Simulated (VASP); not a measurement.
Consider the following.

```xyz
8
Lattice="4.6573 0.0000 0.0000 0.0000 4.6573 0.0000 0.0000 0.0000 4.6573" Properties=species:S:1:pos:R:3 pbc="T T T"
Fe     4.0293     2.9568     1.7006
Fe     1.7006     4.0293     2.9568
Fe     0.6281     0.6281     0.6281
Fe     2.9568     1.7006     4.0293
Ge     0.7372     1.5915     3.0659
Ge     3.0659     0.7372     1.5915
Ge     3.9202     3.9202     3.9202
Ge     1.5915     3.0659     0.7372
```
Starting moments (μB, in the order of the record's atoms Fe Fe Fe Fe Ge Ge Ge Ge): 1.1 1.1 1.1 1.1 -0.1 -0.1 -0.1 -0.1.

These are PBE GGA, VASP's PBE PAW potentials (set 64) (plane waves; VASP 6.6.1) values and carry that method's errors. Run with 480 eV cut-off, 10×10×10 Γ-centred mesh, first-order Methfessel-Paxton smearing of 0.10 eV, potentials Fe Ge_d.

Each row applies one change to this cell, which was relaxed at other settings and keeps the small stress of the first row; at a fixed cut-off the stress holds a Pulay part, so it need not integrate to ΔE exactly. Stress is in GPa, positive when the cell is compressed.

| change | ΔE (meV/atom) | σxx | σyy | σzz | largest shear component, with its sign (GPa) | largest force (eV/Å) | moment (μB) |
|---|---|---|---|---|---|---|---|
| none | 0.0 | 0.74 | 0.74 | 0.74 | 0.00 | 0.021 | 4.18 |
| isotropic strain of +0.5 % with the ions relaxed | 0.4 | -1.65 | -1.65 | -1.65 | 0.00 | 0.003 | 4.25 |
| isotropic strain of -0.5 % with the ions relaxed | 2.5 | 3.22 | 3.22 | 3.22 | 0.00 | 0.002 | 4.13 |
| isotropic strain of +1.0 % with the ions relaxed | 3.4 | -3.79 | -3.79 | -3.79 | 0.00 | 0.001 | 4.31 |
| isotropic strain of -1.0 % with the ions relaxed | 8.0 | 6.04 | 6.04 | 6.04 | 0.00 | 0.001 | 4.10 |
| isotropic strain of +1.5 % with the ions relaxed | ___ | ___ | ___ | ___ | ___ | ___ | ___ |
| isotropic strain of -1.5 % with the ions relaxed | 16.9 | 9.11 | 9.11 | 9.11 | 0.00 | 0.001 | 4.09 |
| isotropic strain of +2.0 % with the ions relaxed | 16.8 | -7.49 | -7.49 | -7.49 | 0.00 | 0.004 | 4.43 |
| isotropic strain of -2.0 % with the ions relaxed | 29.4 | 12.45 | 12.45 | 12.45 | 0.00 | 0.001 | 4.07 |
| isotropic strain of +2.5 % with the ions relaxed | 26.8 | -9.01 | -9.01 | -9.01 | 0.00 | 0.001 | 4.55 |
| isotropic strain of +3.0 % with the ions relaxed | 38.7 | -10.21 | -10.21 | -10.21 | 0.00 | 0.004 | 4.81 |

Task: Some entries are withheld; supply them.

Result: 
- isotropic strain of +1.5 % with the ions relaxed, ΔE (meV/atom): 8.9
- isotropic strain of +1.5 % with the ions relaxed, σxx: -5.73
- isotropic strain of +1.5 % with the ions relaxed, σyy: -5.73
- isotropic strain of +1.5 % with the ions relaxed, σzz: -5.73
- isotropic strain of +1.5 % with the ions relaxed, largest shear component, with its sign (GPa): 0.00
- isotropic strain of +1.5 % with the ions relaxed, largest force (eV/Å): 0.002
- isotropic strain of +1.5 % with the ions relaxed, moment (μB): 4.36

Failed runs are left out, and for metals the shear rows, which the mesh's noise covers. Also left out are the runs at -2.5 % and -3.0 %, which settled in a low-moment state (1.15 and 1.27 μB per cell) whose energy lies above the trend of the other rows.

The compound is FeGe in the B20 structure. The spin order is the one that the start imposed; others were not tried in this run.
